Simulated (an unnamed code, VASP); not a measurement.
# Cross-check of CdS between VASP and the unnamed code, part 2 of 2

One calculation is typed for both programs; each brings its own data sets. How far apart do they land? The cell is taken from a series of runs on this material, whose earlier steps may have relaxed, scaled, displaced or heated it; both programs get it as it stands.

VASP 6.6.1 and the unnamed code.

So far. Step 2 (VASP: single point, HSE06): The run ends at a pressure of -0.18 GPa, with forces up to 0.016 eV/Å.

### 3. The unnamed code: single point, HSE06

Level of this step: the unnamed code beside VASP: Kohn-Sham DFT, plane waves, HSE06 (unnamed code).

The unnamed code runs on its PAW soft_1 files.

The same cell, functional, mesh and smearing now go to the unnamed code.

The input, input.yaml:

```yaml
crystal:
  lattice:
    - [4.24797338, 0.0, 0.0]
    - [-2.12398669, 3.6788528617, 0.0]
    - [0.0, 0.0, 6.5171149323]
  atoms:
    - { symbol: Cd, position: [0.3333333333, 0.6666666667, 1.0068176802] }
    - { symbol: Cd, position: [0.6666666667, 0.3333333333, 0.5068176802] }
    - { symbol: S, position: [0.6666666667, 0.3333333333, 0.1165353198] }
    - { symbol: S, position: [0.3333333333, 0.6666666667, 0.6165353198] }
kpoints:
  mp_grid: { grid: [5, 5, 3] }
scf:
  occupations: { method: fermi_dirac, width: 0.02 }
hamiltonian:
  xc: hse06
  pseudopotentials: { kind: paw, paw: { folder: soft_1 } }
basis:
  ecutwfc: 600
output:
  forces: true
  stress: true
```

On the command line:

```bash
dft run input.yaml --threads 8 --pin off --max-ram 18432MiB --backend cpu --events-out ev --progress --plain --runs-dir out
```

Numbers of over 12 decimals in the logs are rounded to 6 here.

What it wrote:

```text
Warning: output.stress: scf.convergence.dr2_threshold = 1e-7 eV (the SCF's general default) is looser than the 4e-10 eV advised for a printed stress (1e-10 eV for each atom of the cell: 4). What an SCF threshold leaves in a stress goes as its square root, and in the free energy as the threshold itself, and one threshold admits the most on a small cell: [figures from the program's tests cut] Set scf.convergence.dr2_threshold to 4e-10 eV or tighter. The threshold is an SCF's pass mark: one that does not reach it within its budget of iterations ends unconverged, or closes short of it on a stop that the run arms, and scf.convergence.dr2_threshold's page says what that costs each kind of run
Warning: output.stress: scf.exx.energy_threshold = 1e-6 eV is looser than the 4e-8 eV advised for a stress under a hybrid functional (1e-8 eV for each atom of the cell: 4). Every SCF of the exchange loop can meet its threshold on dr2 while the loop round them stops early: no threshold on dr2 bounds what that leaves in the stress. Set scf.exx.energy_threshold to 4e-8 eV or tighter. The threshold is the loop's pass mark: a loop that does not reach it within its budget of cycles ends unconverged, and scf.exx.energy_threshold's page has the law
Engine: dft, aarch64-unknown-linux-gnu
Pseudopotentials: kind: paw
Pseudopotential: Cd, paw, valence charge 20, recommended cutoff 420 eV (normal), soft_1/Cd.paw
Pseudopotential: S, paw, valence charge 6, recommended cutoff 420 eV (normal), soft_1/S.paw
Functional definition: HSE06
  parameter a = 0.25
  parameter omega = 0.11/bohr
  exchange = pbe_x - a*pbe_x_sr(omega) + a*exact_x_sr(omega)
  correlation = pbe_c
Crystal: 4 atoms, lattice volume = 101.847 Å³
Basis set: ecut = 600 eV, 3417 PW (Γ), exchange–correlation on 72×72×108 points (8 copies of the dense FFT grid, shifted against one another)
Bands: 32, of which v1, the nominal top of the filled ones, is band 26 counted from 1 (25 counted from 0)
Symmetry: 12 space group operations
Space group: P63mc (ITA 186), of the structure as read, at distance tolerance 4.7e-5 Å
k-points: 10 of 75 (time reversal used)
Non-local potential: Cd, projectors of the file, l = 0: 3, l = 1: 2, l = 2: 2, l = 3: 1
Non-local potential: S, projectors of the file, l = 0: 2, l = 1: 2, l = 2: 1
PAW form: soft (Blöchl's): semilocal exchange-correlation on the pseudo side does not see the compensation charge
PAW frozen core: Cd, regenerated for the run's functional, and the local potential with it (the file was generated under x = pbe(κ = 0.804, μ = 0.219515), c = pbe(β = 0.066725))
PAW frozen core: S, regenerated for the run's functional, and the local potential with it (the file was generated under x = pbe(κ = 0.804, μ = 0.219515), c = pbe(β = 0.066725))
PAW one-centre angular grid: Cd, 590 points (default); XC on 64 Gauss nodes
PAW one-centre angular grid: S, 110 points (default); XC on 64 Gauss nodes
Initial density: superposition of atomic densities (chi_scale 0.1, normalization cell, long waves kept (reshape's long-wave potential 0.00 eV rms))
Initial wavefunctions: pseudopotential atomic-orbital guess
Functional: x = pbe(κ = 0.804, μ = 0.219515), c = pbe(β = 0.066725), warm-up for x = pbe(κ = 0.804, μ = 0.219515) + 0.25 (exact − pbe) at short range (hse, ω = 0.207870 Å⁻¹), c = pbe(β = 0.066725); HSE06 as pw.x's `hse` composes it (authors' and Libxc's form: `xc: wpbeh`)
SCF iter   1: F=—  HF=-18315.818340 eV  |F-HF|=—  |Δ(HF+E_count)|=         —  Δρ=2.77e-2  dr2=7.05e-1  ethr=1.00e-1  ⟨swp⟩=7.5  Hψ=942  notcnv=0
preconditioner: auto → none  [insulator: Δε(μ)=1.343 eV  Ē_g=11.798 eV  σ=0.020 eV  W_gap=1.00  n_scr=22 (ndim 8)  ℏωp=22.1 eV  f_vac=0.088  D(μ)=0.00/eV (n_scr^D=0)]
SCF iter   2: F=—  HF=-18315.755054 eV  |F-HF|=—  |Δ(HF+E_count)|=   6.33e-2  Δρ=1.28e-2  dr2=8.42e-2  ethr=1.35e-3  ⟨swp⟩=5.7  Hψ=944  notcnv=0  defer=1
SCF iter   3: F=—  HF=-18315.753927 eV  |F-HF|=—  |Δ(HF+E_count)|=   1.13e-3  Δρ=5.57e-3  dr2=1.66e-2  ethr=1.62e-4  ⟨swp⟩=3.2  Hψ=682  notcnv=0  defer=2
iter 4 solved again at ethr=7.07e-7 eV; its pass at ethr=3.20e-5 eV (dr2=3.68e-4 eV) is discarded
SCF iter   4: F=—  HF=-18315.756563 eV  |F-HF|=—  |Δ(HF+E_count)|=   2.64e-3  Δρ=7.31e-4  dr2=4.17e-4  ethr=7.07e-7  ⟨swp⟩=4.1  Hψ=1510  notcnv=0  defer=1
SCF iter   5: F=-18315.756412 eV  HF=-18315.756431 eV  |F-HF|=1.90e-5  |Δ(HF+E_count)|=   1.32e-4  Δρ=3.29e-4  dr2=5.65e-5  ethr=7.07e-7  ⟨swp⟩=3.1  Hψ=654  notcnv=0  defer=1
SCF 1 stopped early in 5 iterations: F = -18315.756412 eV  dr2 = 5.65e-5
  greatest PAW one-centre occupation: 1.000 electrons in one spin orbital (limit 2), on the Cd atom at site 1 (counted from 0), in its partial waves of l = 0
Initial density: handed on by an earlier stage of this run
Initial wavefunctions: those handed on with the density
Functional: x = pbe(κ = 0.804, μ = 0.219515) + 0.25 (exact − pbe) at short range (hse, ω = 0.207870 Å⁻¹), c = pbe(β = 0.066725); HSE06 as pw.x's `hse` composes it (authors' and Libxc's form: `xc: wpbeh`)
Exchange kernel: α = 0.2500, screened, ω = 0.2079 Å⁻¹, Wigner–Seitz truncation, v(0) = 1045.4838 eV·Å³, q-mesh 5×5×3, nearest image of the exchange supercell L = 19.55 Å, pair-density grid 24×24×36, without the augmentation charges, whose exchange is taken in its separable form by FFT convolution over the k-point mesh (sized by the pseudopotential files, 30×30×54 at the most), smooth part of the exact exchange by density-matrix convolution
Frozen-core exchange: fock
SCF iter   1: F=—  HF=-18324.513444 eV  |F-HF|=—  |Δ(HF+E_count)|=         —  Δρ=6.98e-3  dr2=3.76e-2  ethr=1.09e-6  ⟨swp⟩=7.5  Hψ=1587  notcnv=0
preconditioner: auto → none  [insulator: Δε(μ)=2.102 eV  Ē_g=13.559 eV  σ=0.020 eV  W_gap=1.00  n_scr=22 (ndim 8)  ℏωp=22.1 eV  f_vac=0.129  D(μ)=0.00/eV (n_scr^D=0)]
SCF iter   2: F=—  HF=-18324.502757 eV  |F-HF|=—  |Δ(HF+E_count)|=   1.07e-2  Δρ=1.67e-3  dr2=3.48e-3  ethr=1.09e-6  ⟨swp⟩=4.0  Hψ=1069  notcnv=0
SCF iter   3: F=—  HF=-18324.516637 eV  |F-HF|=—  |Δ(HF+E_count)|=   1.39e-2  Δρ=1.44e-3  dr2=1.51e-3  ethr=1.09e-6  ⟨swp⟩=4.1  Hψ=1067  notcnv=0
SCF iter   4: F=—  HF=-18324.516291 eV  |F-HF|=—  |Δ(HF+E_count)|=   3.46e-4  Δρ=3.34e-4  dr2=9.42e-5  ethr=1.09e-6  ⟨swp⟩=3.0  Hψ=750  notcnv=0
SCF iter   5: F=—  HF=-18324.516510 eV  |F-HF|=—  |Δ(HF+E_count)|=   2.19e-4  Δρ=1.42e-4  dr2=1.43e-5  ethr=1.44e-7  ⟨swp⟩=3.6  Hψ=760  notcnv=0
SCF iter   6: F=-18324.516506 eV  HF=-18324.516506 eV  |F-HF|=6.99e-8  |Δ(HF+E_count)|=   3.50e-6  Δρ=2.45e-5  dr2=1.25e-6  ethr=2.55e-8  ⟨swp⟩=3.0  Hψ=752  notcnv=0
SCF 2 stopped early in 6 iterations: F = -18324.516506 eV  dr2 = 1.25e-6
  Residual-converged pass: ⟨swp⟩=3.8  Hψ=842  notcnv=0  max |occ|·‖R‖ = 6.6e-6 eV (tolerance 6.7e-6 eV)  dr2=1.25e-6  dr2_onsite=2.96e-8  max |Δocc| = 0.0e0
  greatest PAW one-centre occupation: 1.002 electrons in one spin orbital (limit 2), on the Cd atom at site 1 (counted from 0), in its partial waves of l = 0
hybrid outer 1: dexx = +1.661e-2 eV, tail = 5.78e-5 eV
Exchange kernel: α = 0.2500, screened, ω = 0.2079 Å⁻¹, Wigner–Seitz truncation, v(0) = 1045.4838 eV·Å³, q-mesh 5×5×3, nearest image of the exchange supercell L = 19.55 Å, pair-density grid 24×24×36, without the augmentation charges, whose exchange is taken in its separable form by FFT convolution over the k-point mesh (sized by the pseudopotential files, 30×30×54 at the most), smooth part of the exact exchange by density-matrix convolution
Frozen-core exchange: fock
SCF iter   1: F=—  HF=-18324.516678 eV  |F-HF|=—  |Δ(HF+E_count)|=         —  Δρ=4.57e-5  dr2=5.03e-7  ethr=5.56e-7  ⟨swp⟩=5.2  Hψ=814  notcnv=0
preconditioner: auto → none  [insulator: Δε(μ)=2.151 eV  Ē_g=13.495 eV  σ=0.020 eV  W_gap=1.00  n_scr=22 (ndim 8)  ℏωp=22.1 eV  f_vac=0.134  D(μ)=0.00/eV (n_scr^D=0)]
SCF iter   2: F=—  HF=-18324.516678 eV  |F-HF|=—  |Δ(HF+E_count)|=   1.25e-7  Δρ=1.62e-5  dr2=1.87e-7  ethr=8.88e-10  ⟨swp⟩=4.0  Hψ=935  notcnv=0
SCF iter   3: F=—  HF=-18324.516678 eV  |F-HF|=—  |Δ(HF+E_count)|=   2.03e-8  Δρ=3.87e-6  dr2=4.30e-8  ethr=2.81e-10  ⟨swp⟩=3.0  Hψ=732  notcnv=0
SCF iter   4: F=—  HF=-18324.516678 eV  |F-HF|=—  |Δ(HF+E_count)|=   2.68e-7  Δρ=3.05e-6  dr2=8.72e-9  ethr=2.01e-11  ⟨swp⟩=4.6  Hψ=1028  notcnv=0  defer=5
SCF iter   5: F=-18324.516678 eV  HF=-18324.516678 eV  |F-HF|=5.38e-10  |Δ(HF+E_count)|=   3.27e-9  Δρ=9.36e-7  dr2=8.77e-10  ethr=1.53e-11  ⟨swp⟩=3.0  Hψ=643  notcnv=0
SCF 3 converged in 5 iterations: F = -18324.516678 eV  dr2 = 8.77e-10
  Residual-converged pass: ⟨swp⟩=4.0  Hψ=780  notcnv=0  max |occ|·‖R‖ = 5.9e-7 eV (tolerance 6.3e-7 eV)  dr2=8.22e-10  dr2_onsite=1.62e-10  max |Δocc| = 0.0e0
hybrid outer 2: dexx = +5.498e-7 eV, tail = 3.37e-8 eV, Δε = 3.47e-3 eV (about 1.04e-4 eV left of the loop's levels), ΔF = 2.69e-3 eV/Å (tail 7.31e-4)
hybrid SCF converged: 2 outer / 11 inner (+5 warm-up), last move |dexx| = 5.50e-7 eV, tail = 3.37e-8 eV
Stability not checked: this state was not tested for a lower state beside it, because the functional holds exact exchange (a hybrid, or Hartree-Fock), whose exchange loop this test does not read (fock_operator; see scf.lower_state_search)
Free energy (F): -18324.516679 eV
Frozen-core exchange: fock
Harris-Foulkes:  -18324.516679 eV  (|F-HF|=5.38e-10)
Internal energy: -18324.516679 eV  (E = F + TS)
E sigma→0 (E₀):  -18324.516679 eV
Fermi energy:    7.015974 eV
--- Per-component energies (eV) ---
  E_band       = -1155.432531
  E_kinetic    = 1093.029518
  E_local      = -8174.618717  (includes V_loc(G=0)·N_el)
  E_nonlocal   = 307.420975
  E_hartree    = 3724.159306
  E_xc         = -393.339681
  E_vxc        = -443.852923  (∫ρ·V_xc dr)
  E_exx        = -199.271390  (= α·E_x^exact, valence–valence)
  E_paw        = -9324.325584  (= ΣΔE_a)
  E_vpaw       = -987.189940  (= ΣTr[D̂ρ^β])
  E_aug_tail   = -0.000134  (compensation charges beyond the density's cutoff)
  E_ewald      = -5356.180259
  E_core_change = -1.390719  (= ΣΔE_core)
  E_smearing   = -0.000000  (= −TS)
  E_closure    = 0.000005  (closes the sum)
  Σ components = -18324.516679   (vs F -18324.516679, Δ=0.00e0)
--- Forces (eV/Å), atoms counted from 1 ---
  atom   1  Cd     0.00000000    -0.00000000     0.01231343
  atom   2  Cd    -0.00000000     0.00000000     0.01231343
  atom   3  S     -0.00000000     0.00000000    -0.01235009
  atom   4  S     -0.00000000    -0.00000000    -0.01235009
  max |Σ_I F_I| component: 7.33e-5 eV/Å
--- Stress (GPa, compression-positive) ---
       -0.913711       0.000000       0.000000
        0.000000      -0.913711       0.000000
        0.000000       0.000000       1.809419
  P = ⅓ Tr σ = -0.0060 GPa (-0.060 kbar)
--- Band table (eV; the first three rows and the last of 10) ---
  k-point 0: bands = [... 22 lower, 4.9899, 5.8411, 5.8411, 5.9403, 8.0913]
  k-point 1: bands = [... 22 lower, 5.1952, 5.1952, 5.6208, 5.6208, 9.2969]
  k-point 2: bands = [... 22 lower, 4.3716, 4.5432, 5.5723, 5.6303, 9.5224]
  k-point 9: bands = [... 22 lower, 3.3307, 4.0582, 4.5100, 4.9558, 11.1393]
  guard bands above this table: 5 of the run's 32 bands. The solve was not asked for them (output.publish_guard_bands: true or output.eigenvalues: true publishes all)
```

Together with a second run for the bands (not shown), it took 13 min on 8 threads of Arm Neoverse N1, shared host.

In the SCF lines HF is the Harris–Foulkes energy and dr2 the Hartree energy of the density residual, in eV; the loop may stop once dr2 is under the threshold and the program's other checks hold. Hψ counts applications of the Hamiltonian.

The run ends at a pressure of -0.01 GPa, with forces up to 0.012 eV/Å.

### 4. Side by side

Known differences besides the potentials themselves: exact exchange at q = 0 is treated differently, which shows on coarse meshes; VASP keeps PBE cores, the unnamed code makes them for the functional; the data sets hold 52 valence electrons in the unnamed code (on its PAW soft_1 files) and 36 in VASP; the cutoff is 600 eV in the unnamed code and 400 eV in VASP; VASP takes a coarser grid for exact exchange (PRECFOCK = Fast). Total energies have different zeros and are not compared.

The two programs side by side:

| quantity | unnamed code | VASP | difference |
| --- | --- | --- | --- |
| pressure (GPa) | -0.01 | -0.18 | +0.17 |
| gap on the k mesh (eV) | 2.151 | 2.148 | +0.003 |

The largest component of a force difference here is 4 meV/Å. A gap on the mesh is an upper bound, since the band edges may lie between its points.

### 5. Summary of results

* difference in gap on the k mesh (single point, HSE06): 0.0028 eV

In words: The difference in gap on the k mesh is 0.0028 eV (single point, HSE06), within the 0.08 eV picked in this series as the mark of a large difference. The data sets hold unlike numbers of valence electrons (52 in the unnamed code and 36 in VASP), so part of the differences may come from the potentials. Such differences can come from data sets, numerical settings and the points named under the comparisons, not from the functional's error against experiment.

[Lines on the potential files, build, host, timing and source positions are cut from VASP's logs without a mark.]

[Logs are printed without paths, hosts, clocks, repeated set-up lines and the standing remarks that a program may print on its own settings, such as how far it seeks lower states.]

[Hosts, paths, dates, database ids (printed as entryN), source tags and the programs' standing remarks are cut or masked in the printed files.]

[VASP runs that did not converge can be left out without a line of their own.]
